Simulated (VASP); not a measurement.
Os (space group Fm-3m): computed properties

Computed with r2SCAN meta-GGA, VASP's PBE PAW potentials (set 64) (plane waves; VASP).

* **space group**: Fm-3m (225)
* **cell**: a = b = c = 3.8342 Å, α = β = γ = 90.00°
* **volume per atom**: 14.09 Å³/atom
* **band gap (over mesh and band path)**: none (metal, semimetal or under 0.01 eV)
* **band gap with spin-orbit coupling**: none (metallic)
* **density**: 22.42 g/cm³

```cif
data_Os
_chemical_formula_sum 'Os1'
_space_group_name_H-M_alt 'P 1'
_space_group_IT_number 1
_cell_length_a 2.71115
_cell_length_b 2.71115
_cell_length_c 2.71115
_cell_angle_alpha 60.000
_cell_angle_beta 60.000
_cell_angle_gamma 60.000
loop_
_space_group_symop_operation_xyz
  'x, y, z'
loop_
_atom_site_label
_atom_site_type_symbol
_atom_site_fract_x
_atom_site_fract_y
_atom_site_fract_z
_atom_site_occupancy
Os1 Os 0.00000 0.00000 0.00000 1
```

Unless said otherwise, spin-orbit coupling is left out, though it shifts the bands of the heavy elements here.

This is fcc osmium, not the element's stable form, which is hcp (P6₃/mmc). The structure comes from a measured Os entry (Fm-3m) of the Crystallography Open Database, whose conditions weren't checked. It was relaxed first. Symmetry was kept, so distortions that lower it aren't found.
